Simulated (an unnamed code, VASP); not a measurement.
# SnSe2 in two plane-wave programs, part 2 of 2

Wanted: the spread between two codes on one cell, functional and k mesh. Of the first pair: The structure shown is the start of the unnamed-code relaxation below; VASP solves that cell, so the two are compared at the walk's first step.

VASP 6.6.1 and the unnamed code.

So far: The starting structure; the unnamed code: relaxation, r2SCAN with D3(BJ); VASP: single point, r2SCAN with D3(BJ), start cell, pair 1.

## Step 3: VASP: single point, r2SCAN with D3(BJ), start cell, pair 1 (continued)

Level of this step: r2SCAN with D3(BJ); plane waves and PAW (Se, Sn_d) (VASP).

Numbers of over 12 decimals in the logs are rounded to 6 here.

OUTCAR, selected parts (step 3):

```text
ion  position               nearest neighbor table
   1  0.333  0.667  0.000-   3 2.72   3 2.72   3 2.72
   2  0.667  0.333  0.518-   3 2.72   3 2.72   3 2.72
   3  0.000  0.000  0.259-   2 2.72   1 2.72   1 2.72   2 2.72   2 2.72   1 2.72

  LATTYP: Found a hexagonal cell.
 ALAT       =     3.8300000000
 C/A-ratio  =     1.6031331593

 Subroutine GETGRP returns: Found 12 space group operations
 (whereof  6 operations were pure point group operations)

The static configuration has the point symmetry C_3v.
 The point group associated with its full space group is D_3d.

 Found     35 irreducible k-points:

   k-points           NKPTS =     35   k-points in BZ     NKDIM =     35   number of bands    NBANDS=     19

   dimension x,y,z NGX =    28 NGY =   28 NGZ =   42
   dimension x,y,z NGXF=    56 NGYF=   56 NGZF=   84

   ENCUT  =  440.0 eV  32.34 Ry    5.69 a.u.   6.55  6.55 10.50*2*pi/ulx,y,z

   NELECT =      26.0000    total number of electrons

 k-points in reciprocal lattice and weights: Automatic mesh
   0.00000000  0.00000000  0.00000000       0.004
   0.12500000 -0.00000000  0.00000000       0.023
   0.25000000 -0.00000000  0.00000000       0.023
   0.37500000 -0.00000000  0.00000000       0.023
   0.50000000 -0.00000000  0.00000000       0.012
   0.12500000  0.12500000  0.00000000       0.023
   0.25000000  0.12500000  0.00000000       0.047
   0.37500000  0.12500000  0.00000000       0.047
   0.25000000  0.25000000  0.00000000       0.023
[...]
0.25000000  0.25000000  0.50000000       0.023
   0.37500000  0.25000000  0.50000000       0.023

 average (electrostatic) potential at core
       1 -57.9110       2 -57.9110       3-108.4929

 E-fermi :   4.2854

 k-point     1 :       0.0000    0.0000    0.0000
  band No.  band energies     occupation
    ...
      9       3.2112      2.00000
     10       3.2112      2.00000
     11       3.4463      2.00000
     12       3.4463      2.00000
     13       3.7311      2.00000
     14       5.1448      0.00000
     15       7.3709      0.00000
     16       8.8396      0.00000
     17       8.8396      0.00000
     18      12.5398      0.00000
    ...

 k-point     2 :       0.1250   -0.0000    0.0000
  band No.  band energies     occupation
    ...
      9       1.7892      2.00000
     10       2.6367      2.00000
     11       2.7031      2.00000
     12       3.6993      2.00000
     13       3.7992      2.00000
     14       6.0991      0.00000
     15       7.9760      0.00000
     16       8.6472      0.00000
     17       9.0970      0.00000
     18      12.0156      0.00000
    ...

 k-point     3 :       0.2500   -0.0000    0.0000
  band No.  band energies     occupation
    ...
      9       0.2647      2.00000
     10       1.4654      2.00000
     11       1.9298      2.00000
     12       3.5537      2.00000
     13       3.7012      2.00000
     14       6.0155      0.00000
     15       8.1699      0.00000
     16       9.4458      0.00000
     17       9.8162      0.00000
     18      10.7782      0.00000
    ...

 Edisp (eV)   -0.50349

  Total      -0.16882    -0.16882    -0.34342    -0.00000     0.00000     0.00000
  in kB      -3.46762    -3.46762    -7.05408    -0.00000     0.00000     0.00000
  external pressure =       -4.66 kB  Pullay stress =        0.00 kB

  energy-cutoff  :      440.00
  volume of cell :       78.00
      direct lattice vectors                 reciprocal lattice vectors
     3.830000000  0.000000000  0.000000000     0.261096606  0.150744209  0.000000000
    -1.915000000  3.316877000  0.000000000     0.000000000  0.301488418  0.000000000
     0.000000000  0.000000000  6.140000000     0.000000000  0.000000000  0.162866450

 POSITION                                       TOTAL-FORCE (eV/Angst)
 -----------------------------------------------------------------------------------
     -0.00000      2.21125      0.00000        -0.000000      0.000000      0.201282
      1.91500      1.10563      3.18000         0.000000      0.000000     -0.201282
      0.00000      0.00000      1.59000         0.000000      0.000000      0.000000
 -----------------------------------------------------------------------------------
    total drift:                                0.000000     -0.000345     -0.000518

  FREE ENERGIE OF THE ION-ELECTRON SYSTEM (eV)
  ---------------------------------------------------
  free  energy   TOTEN  =       -55.1146523732 eV

  energy  without entropy=      -55.1146523732  energy(sigma->0) =      -55.11465237

 total charge
# of ion       s       p       d       tot
------------------------------------------
    1        1.482   2.352   0.028   3.862
    2        1.482   2.352   0.028   3.862
    3        1.022   1.038  10.099  12.160
--------------------------------------------------
tot          3.987   5.743  10.155  19.884

[... 3 further parts left out ...]
```

The run ends at a pressure of -0.47 GPa, with forces up to 0.20 eV/Å.

## Step 4: Differences

Known differences besides the potentials themselves: VASP keeps PBE cores, the unnamed code makes them for the functional; fixed occupations in the unnamed code, narrow Gaussian smearing in VASP; the data sets hold 46 valence electrons in the unnamed code (on its default PAW (the set named soft_2) files) and 26 in VASP; the cutoff is 500 eV in the unnamed code and 440 eV in VASP. Total energies have different zeros and are not compared.

Forces (eV/Å; atoms numbered as in POSCAR):

```
atom       unnamed x, y, z          VASP x, y, z
 Se1   0.000, 0.000, 0.213   0.000, 0.000, 0.201
 Se2  0.000, 0.000, -0.213  0.000, 0.000, -0.201
 Sn3   0.000, 0.000, 0.000   0.000, 0.000, 0.000
```

The forces differ by 5.6 meV/Å r.m.s., which is 5.9 % of the r.m.s. force of 0.095 eV/Å (both taken over all components).

## Step 5: unnamed code: relaxation, r2SCAN with D3(BJ)

This run makes the geometry at which the two programs are then compared. The cell compared in this pair holds 79.00 Å³, against 78.00 Å³ for the pair before.

The structure compared here is the end of the unnamed-code relaxation.

This is the run of step 2 again, met here at its other cell.

## Step 6: VASP: single point, r2SCAN with D3(BJ), cell relaxed in part, pair 2

The same cell, functional and mesh now go to VASP, with its own data sets.

Contents of INCAR:

```
SYSTEM = SnSe2
PREC = Accurate
ENCUT = 550
EDIFF = 1E-06
NELM = 120
ISMEAR = 0
SIGMA = 0.01
LREAL = .FALSE.
ALGO = Normal
METAGGA = R2SCAN
IVDW = 12
VDW_S6 = 1
VDW_S8 = 0.78981345
VDW_A1 = 0.49484001
VDW_A2 = 5.73083694
LASPH = .TRUE.
NBANDS = 19
LORBIT = 11
LWAVE = .FALSE.
LCHARG = .FALSE.
ISIF = 2
GGA_COMPAT = .FALSE.
EFERMI = MIDGAP
LMIXTAU = .TRUE.
KPAR = 2
```

Contents of POSCAR:

```
SnSe2
1.0
    3.8300000000      0.0000000000      0.0000000000
   -1.9150000000      3.3168772965      0.0000000000
    0.0000000000      0.0000000000      6.2190747980
Se Sn
2 1
Direct
    0.3333333333      0.6666666667      0.0062158192
    0.6666666667      0.3333333333      0.5116994902
    0.0000000000      0.0000000000      0.2589576547
```

Contents of KPOINTS:

```
Automatic mesh
0
Gamma
8 8 4
0 0 0
```

Potentials, in the order of the species: Se and Sn_d (PBE family, release 64).

The run is started by

```console
> mpirun -np 2 vasp_std
```

The program printed:

```text
[banner, memory and clock lines left out]
running    2 mpi-ranks, on    1 nodes
[...]
[... a notice as in an earlier step ...]

 LDA part: xc-table for (None), standard interpolation
 POSCAR, INCAR and KPOINTS ok, starting setup
[...]
entering main loop
       N       E                     dE             d eps       ncg     rms          rms(c)
DAV:   1     0.169969622867E+03    0.16997E+03   -0.13273E+04  1345   0.168E+03
DAV:   2    -0.336732853548E+02   -0.20364E+03   -0.19754E+03  1430   0.408E+02
DAV:   3    -0.582304343235E+02   -0.24557E+02   -0.24056E+02  1611   0.125E+02
DAV:   4    -0.590633577511E+02   -0.83292E+00   -0.83141E+00  1628   0.239E+01
[...]
DAV:  18    -0.546256399899E+02    0.56731E-05   -0.16721E-06  1056   0.139E-02    0.278E-02
DAV:  19    -0.546256894511E+02   -0.49461E-04   -0.76544E-05  1330   0.820E-02    0.121E-02
DAV:  20    -0.546256889050E+02    0.54607E-06   -0.45483E-06  1521   0.143E-02
   1 F= -.55122151E+02 E0= -.55122151E+02  d E =0.000000E+00
```

Hardware: 2 MPI ranks of Intel Xeon Platinum 8375C at 2.90GHz (Ice Lake), shared host.

Parts of OUTCAR (step 6):

```text
 Edisp (eV)   -0.49646

  Total      -0.06640    -0.06640     0.02061     0.00000     0.00000     0.00000
  in kB      -1.34648    -1.34648     0.41792     0.00000     0.00000     0.00000
  external pressure =       -0.76 kB  Pullay stress =        0.00 kB

 POSITION                                       TOTAL-FORCE (eV/Angst)
 -----------------------------------------------------------------------------------
     -0.00000      2.21125      0.03866         0.000000      0.000000     -0.014202
      1.91500      1.10563      3.18230        -0.000000      0.000000      0.014202
      0.00000      0.00000      1.61048        -0.000000      0.000000     -0.000000
 -----------------------------------------------------------------------------------
    total drift:                               -0.000000     -0.000000      0.000219

  FREE ENERGIE OF THE ION-ELECTRON SYSTEM (eV)
  ---------------------------------------------------
  free  energy   TOTEN  =       -55.1221513237 eV

  energy  without entropy=      -55.1221513237  energy(sigma->0) =      -55.12215132

[... 1 part as in an earlier step ...]

[... 2 further parts left out ...]
[key lines of the parts left out:]
E-fermi :   4.1255
```

The run ends at a pressure of -0.08 GPa, with forces up to 0.014 eV/Å.

## Step 7: Differences

What differs besides the data sets and the points named for the pairs above, as far as they apply: the data sets hold 46 valence electrons in the unnamed code (on its default PAW (the set named soft_2) files) and 26 in VASP; the cutoff is 500 eV in the unnamed code and 550 eV in VASP; the unnamed code's pressure holds a Pulay correction, VASP's none. Total energies have different zeros and are not compared.

The two programs side by side:

```
              quantity  unnamed  VASP  difference
        pressure (GPa)   -0.12  -0.08       -0.04
gap on the k mesh (eV)   1.051  1.052      -0.001
```

The largest component of a force difference here is 13 meV/Å. A gap on the mesh is an upper bound, since the band edges may lie between its points.

## Step 8: Results

| Property | Result |
| --- | --- |
| r.m.s. force difference (single point, r2SCAN with D3(BJ), start cell, pair 1) | 5.6 meV/Å |
| difference in gap on the k mesh (single point, r2SCAN with D3(BJ), cell relaxed in part, pair 2) | -0.0012 eV |
| r.m.s. force difference (single point, r2SCAN with D3(BJ), cell relaxed in part, pair 2) | 6.3 meV/Å |

The r.m.s. force difference is 6.3 meV/Å (single point, r2SCAN with D3(BJ), cell relaxed in part, pair 2), within the 12 meV/Å picked in this series as the mark of a large difference. The data sets hold unlike numbers of valence electrons (46 in the unnamed code and 26 in VASP), so part of the differences may come from the potentials. How closely two codes agree says nothing of how well the functional describes the real material.

[Lines on the potential files, build, host, timing and source positions are cut from VASP's logs without a mark.]

[Logs are printed without paths, hosts, clocks, repeated set-up lines and the standing remarks that a program may print on its own settings, such as how far it seeks lower states.]

[Hosts, paths, dates, database ids (printed as entryN), source tags and the programs' standing remarks are cut or masked in the printed files.]

[VASP runs that did not converge can be left out without a line of their own.]
